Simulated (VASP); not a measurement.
TaC (rock salt) is relaxed at rising pressure, each step from the one before. Symmetry mostly holds the structure type, and other phases were not tried. The mesh follows the cell, and a change of mesh leaves a small step in the series.

```cif
data_CTa
_chemical_formula_sum 'Ta1 C1'
_space_group_name_H-M_alt 'P 1'
_space_group_IT_number 1
_cell_length_a 3.12640
_cell_length_b 3.12640
_cell_length_c 3.12640
_cell_angle_alpha 60.000
_cell_angle_beta 60.000
_cell_angle_gamma 60.000
loop_
_space_group_symop_operation_xyz
  'x, y, z'
loop_
_atom_site_label
_atom_site_type_symbol
_atom_site_fract_x
_atom_site_fract_y
_atom_site_fract_z
_atom_site_occupancy
Ta1 Ta 0.00000 0.00000 0.00000 1
C1 C 0.50000 0.50000 0.50000 1
```

Computed with LDA (Ceperley-Alder, Perdew-Zunger), VASP's LDA PAW potentials (set 64) (plane waves; VASP). Numerical set-up: 620 eV cut-off, 14×14×14 Γ-centred mesh, first-order Methfessel-Paxton smearing of 0.10 eV, potentials Ta_pv C.

Unless said otherwise, spin-orbit coupling is left out, though it shifts the bands of the heavy elements here.

| P (GPa) | V (Å³/atom) | H − H(0) (eV/atom) | space group | gap on the mesh (eV) | k-mesh |
|---|---|---|---|---|---|
| 0 | 10.80 | 0.000 | Fm-3m | 0.00 | 14×14×14 |
| 5 | 10.66 | 0.335 | Fm-3m | 0.00 | 14×14×14 |
| 10 | 10.52 | 0.665 | Fm-3m | 0.00 | 14×14×14 |
| 20 | 10.27 | 1.314 | Fm-3m | 0.00 | 14×14×14 |
| 30 | 10.05 | 1.950 | Fm-3m | 0.00 | 15×15×15 |
| 45 | 9.76 | 2.877 | Fm-3m | 0.00 | 15×15×15 |

Pressures at which the relaxation failed are left out.

The compound is TaC in the rock salt structure. The electron count is odd and the run is not spin-polarised, which forces a metal.
